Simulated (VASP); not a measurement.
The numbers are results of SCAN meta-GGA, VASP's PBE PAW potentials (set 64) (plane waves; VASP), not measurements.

The input files of a VASP run:

File KPOINTS:
```
K-points
0
G
  7 7 10
```

INCAR:
```
# general
SYSTEM   =  IrO2
PREC     =  Accurate
ENCUT    =  520
LREAL    =  .FALSE.
LASPH    =  .TRUE.

# electronic loop
EDIFF    =  1E-7
NELM     =  100
ALGO     =  Normal
LMAXMIX  =  6
LMIXTAU  =  .TRUE.

# smearing
ISMEAR   =  1
SIGMA    =  0.1

# functional
METAGGA  =  SCAN

# ions
IBRION   =  2
NSW      =  30
ISIF     =  4
EDIFFG   =  -0.01

# output
LWAVE    =  .FALSE.
LCHARG   =  .FALSE.
```

POSCAR:
```
IrO2
1.0
  4.4364752803   0.0000000000   0.0000000000
  0.0000000000   4.4364752803   0.0000000000
  0.0000000000   0.0000000000   3.1323734786
Ir O
2 4
direct
  0.0000000000   0.0000000000   0.0000000000
  0.5000000000   0.5000000000   0.5000000000
  0.3085742857   0.3085742857   0.0000000000
  0.8085742857   0.1914257143   0.5000000000
  0.1914257143   0.8085742857   0.5000000000
  0.6914257143   0.6914257143   0.0000000000
```

POTCAR, in this order: Ir O (PBE.64 set). Program: vasp_std.

Output of the run:

OSZICAR:
```
       N       E                     dE             d eps       ncg     rms          rms(c)
DAV:   1     0.359687595297E+03    0.35969E+03   -0.22278E+04  3000   0.173E+03
DAV:   2    -0.125197696999E+03   -0.48489E+03   -0.47496E+03  3057   0.508E+02
DAV:   3    -0.183861921067E+03   -0.58664E+02   -0.57239E+02  4411   0.166E+02
DAV:   4    -0.186194881448E+03   -0.23330E+01   -0.23158E+01  3645   0.327E+01
DAV:   5    -0.186266699522E+03   -0.71818E-01   -0.71737E-01  4072   0.591E+00    0.440E+01
DAV:   6    -0.173463453575E+03    0.12803E+02   -0.18355E+01  3711   0.326E+01    0.278E+01
DAV:   7    -0.173322315104E+03    0.14114E+00   -0.43288E+00  3162   0.230E+01    0.147E+01
DAV:   8    -0.171300833136E+03    0.20215E+01   -0.32302E+00  3315   0.157E+01    0.393E+00
DAV:   9    -0.172651654486E+03   -0.13508E+01   -0.31388E+00  3203   0.154E+01    0.268E+00
DAV:  10    -0.172743142788E+03   -0.91488E-01   -0.93779E-01  4101   0.116E+01    0.153E+00
DAV:  11    -0.172729396344E+03    0.13746E-01   -0.77702E-02  4359   0.345E+00    0.595E-01
DAV:  12    -0.172746372387E+03   -0.16976E-01   -0.53908E-03  3752   0.832E-01    0.432E-01
DAV:  13    -0.172748722791E+03   -0.23504E-02   -0.40144E-03  3678   0.694E-01    0.579E-02
DAV:  14    -0.172749210095E+03   -0.48730E-03   -0.20001E-03  3223   0.516E-01    0.703E-02
DAV:  15    -0.172749922083E+03   -0.71199E-03   -0.62493E-04  3247   0.306E-01    0.273E-02
DAV:  16    -0.172749904737E+03    0.17347E-04   -0.62020E-05  3991   0.110E-01    0.103E-02
DAV:  17    -0.172749895373E+03    0.93638E-05   -0.15300E-05  3422   0.459E-02    0.967E-03
DAV:  18    -0.172749896512E+03   -0.11395E-05   -0.53821E-06  3282   0.275E-02    0.461E-03
DAV:  19    -0.172749897139E+03   -0.62704E-06   -0.12572E-06  3488   0.125E-02    0.264E-03
DAV:  20    -0.172749897569E+03   -0.42951E-06   -0.25804E-07  2190   0.642E-03    0.139E-03
DAV:  21    -0.172749897866E+03   -0.29752E-06   -0.11728E-07  1797   0.337E-03    0.964E-04
DAV:  22    -0.172749897915E+03   -0.49016E-07   -0.22912E-08  1767   0.156E-03
   1 F= -.17274990E+03 E0= -.17275013E+03  d E =-.172750E+03
       N       E                     dE             d eps       ncg     rms          rms(c)
DAV:   1    -0.172757818151E+03   -0.79203E-02   -0.83986E-01  3002   0.731E+00    0.833E-01
DAV:   2    -0.172751720543E+03    0.60976E-02   -0.24639E-02  4024   0.152E+00    0.518E-01
DAV:   3    -0.172750793287E+03    0.92726E-03   -0.61291E-03  3785   0.776E-01    0.159E-01
DAV:   4    -0.172750743175E+03    0.50112E-04   -0.17842E-03  3277   0.481E-01    0.704E-02
DAV:   5    -0.172751037150E+03   -0.29397E-03   -0.68087E-04  3107   0.315E-01    0.276E-02
DAV:   6    -0.172751036753E+03    0.39640E-06   -0.61540E-05  3299   0.955E-02    0.112E-02
DAV:   7    -0.172751048157E+03   -0.11403E-04   -0.72421E-05  3220   0.111E-01    0.900E-03
DAV:   8    -0.172751033101E+03    0.15055E-04   -0.20836E-05  3142   0.603E-02    0.516E-03
DAV:   9    -0.172751035112E+03   -0.20107E-05   -0.24506E-06  3838   0.172E-02    0.337E-03
DAV:  10    -0.172751034812E+03    0.30038E-06   -0.27160E-07  2096   0.608E-03    0.194E-03
DAV:  11    -0.172751034812E+03   -0.74260E-09   -0.91912E-08  1666   0.383E-03
   2 F= -.17275103E+03 E0= -.17275109E+03  d E =-.113690E-02
       N       E                     dE             d eps       ncg     rms          rms(c)
DAV:   1    -0.172753156377E+03   -0.21216E-02   -0.13945E-01  3000   0.298E+00    0.340E-01
DAV:   2    -0.172752136021E+03    0.10204E-02   -0.40890E-03  4026   0.623E-01    0.210E-01
DAV:   3    -0.172752009658E+03    0.12636E-03   -0.10051E-03  3838   0.314E-01    0.660E-02
DAV:   4    -0.172751984444E+03    0.25214E-04   -0.28610E-04  3257   0.193E-01    0.298E-02
DAV:   5    -0.172752035747E+03   -0.51303E-04   -0.10814E-04  3102   0.125E-01    0.112E-02
DAV:   6    -0.172752037343E+03   -0.15955E-05   -0.10858E-05  3240   0.409E-02    0.456E-03
DAV:   7    -0.172752040016E+03   -0.26738E-05   -0.14602E-05  3138   0.498E-02    0.362E-03
DAV:   8    -0.172752037202E+03    0.28148E-05   -0.46609E-06  3124   0.286E-02    0.196E-03
DAV:   9    -0.172752037571E+03   -0.36908E-06   -0.25730E-07  2618   0.520E-03    0.143E-03
DAV:  10    -0.172752037722E+03   -0.15096E-06   -0.81443E-08  1642   0.360E-03    0.804E-04
DAV:  11    -0.172752037745E+03   -0.23009E-07   -0.23052E-08  1585   0.187E-03
   3 F= -.17275204E+03 E0= -.17275217E+03  d E =-.213983E-02
       N       E                     dE             d eps       ncg     rms          rms(c)
DAV:   1    -0.172752102144E+03   -0.64422E-04   -0.48320E-01  3000   0.547E+00    0.249E-01
DAV:   2    -0.172752406640E+03   -0.30450E-03   -0.13835E-02  3808   0.105E+00    0.182E-01
DAV:   3    -0.172752724728E+03   -0.31809E-03   -0.66604E-04  3239   0.287E-01    0.114E-01
DAV:   4    -0.172752483628E+03    0.24110E-03   -0.57920E-04  3149   0.272E-01    0.259E-02
DAV:   5    -0.172752713833E+03   -0.23021E-03   -0.40428E-04  3029   0.243E-01    0.130E-02
DAV:   6    -0.172752715537E+03   -0.17039E-05   -0.27635E-05  3304   0.612E-02    0.575E-03
DAV:   7    -0.172752715400E+03    0.13711E-06   -0.87287E-06  3490   0.348E-02    0.329E-03
DAV:   8    -0.172752714583E+03    0.81692E-06   -0.28826E-06  3065   0.205E-02    0.140E-03
DAV:   9    -0.172752714269E+03    0.31423E-06   -0.48919E-07  3223   0.854E-03    0.861E-04
DAV:  10    -0.172752714183E+03    0.86302E-07   -0.11412E-07  1687   0.412E-03
   4 F= -.17275271E+03 E0= -.17275286E+03  d E =-.676438E-03
       N       E                     dE             d eps       ncg     rms          rms(c)
DAV:   1    -0.172752744755E+03   -0.30486E-04   -0.22195E-02  3000   0.117E+00    0.532E-02
DAV:   2    -0.172752755986E+03   -0.11230E-04   -0.63679E-04  3803   0.226E-01    0.390E-02
DAV:   3    -0.172752770172E+03   -0.14186E-04   -0.30840E-05  3253   0.615E-02    0.244E-02
DAV:   4    -0.172752757671E+03    0.12501E-04   -0.26690E-05  3164   0.583E-02    0.554E-03
DAV:   5    -0.172752768135E+03   -0.10464E-04   -0.18266E-05  3025   0.518E-02    0.282E-03
DAV:   6    -0.172752768394E+03   -0.25895E-06   -0.11519E-06  3384   0.120E-02    0.113E-03
DAV:   7    -0.172752768442E+03   -0.47727E-07   -0.34013E-07  3147   0.686E-03
   5 F= -.17275277E+03 E0= -.17275291E+03  d E =-.730697E-03
```

OUTCAR:
```
------------------------ aborting loop because EDIFF is reached ----------------------------------------
  FORCE on cell =-STRESS in cart. coord.  units (eV):
  Direction    XX          YY          ZZ          XY          YZ          ZX
  --------------------------------------------------------------------------------------
  Total        3.7255342      3.7255342      3.7262795      0.0000000      0.0000000      0.0000000
  in kB       96.8165188     96.8165188     96.8358875      0.0000000      0.0000000      0.0000000
  external PRESSURE =      96.8229750 kB  Pullay stress =       0.0000000 kB
  volume of cell :       61.65
      direct lattice vectors                 reciprocal lattice vectors
     4.425539868 -0.000000000  0.000000000     0.225961132  0.000000000  0.000000000
    -0.000000000  4.425539868  0.000000000     0.000000000  0.225961132  0.000000000
     0.000000000  0.000000000  3.147872657     0.000000000  0.000000000  0.317674858
 POSITION                                       TOTAL-FORCE (eV/Angst)
 -----------------------------------------------------------------------------------
     -0.00000      0.00000      0.00000        -0.000000      0.000000      0.000000
      2.21277      2.21277      1.57394        -0.000000      0.000000      0.000000
      1.36810      1.36810      0.00000        -0.000839     -0.000839      0.000000
      3.58087      0.84467      1.57394        -0.000839      0.000839      0.000000
      0.84467      3.58087      1.57394         0.000839     -0.000839      0.000000
      3.05744      3.05744      0.00000         0.000839      0.000839      0.000000
 -----------------------------------------------------------------------------------
    total drift:                                0.000000     -0.000000      0.000000
  FREE ENERGIE OF THE ION-ELECTRON SYSTEM (eV)
  ---------------------------------------------------
  free  energy   TOTEN  =      -172.7527684419 eV

  energy  without entropy=     -172.7531974160  energy(sigma->0) =     -172.75291143

 reached required accuracy - stopping structural energy minimisation
```
(Selected blocks of OUTCAR.)

**CONTCAR**
```
IrO2
   1.00000000000000
     4.4255398680028755   -0.0000000000000000    0.0000000000000000
    -0.0000000000000000    4.4255398680028755    0.0000000000000000
     0.0000000000000000    0.0000000000000000    3.1478726568562077
  Ir              O
     2     4
Direct
     0.0000000000000000    0.0000000000000000    0.0000000000000000
     0.5000000000000000    0.5000000000000000    0.5000000000000000
     0.3091365774672367    0.3091365774672367    0.0000000000000000
     0.8091365774672367    0.1908634225327633    0.5000000000000000
     0.1908634225327633    0.8091365774672367    0.5000000000000000
     0.6908634225327633    0.6908634225327633    0.0000000000000000
```

The compound is IrO2 in the rutile structure. This cell is one point of a volume scan, at 0.97 of the reference volume. Symmetry was kept, so distortions that lower it aren't found.
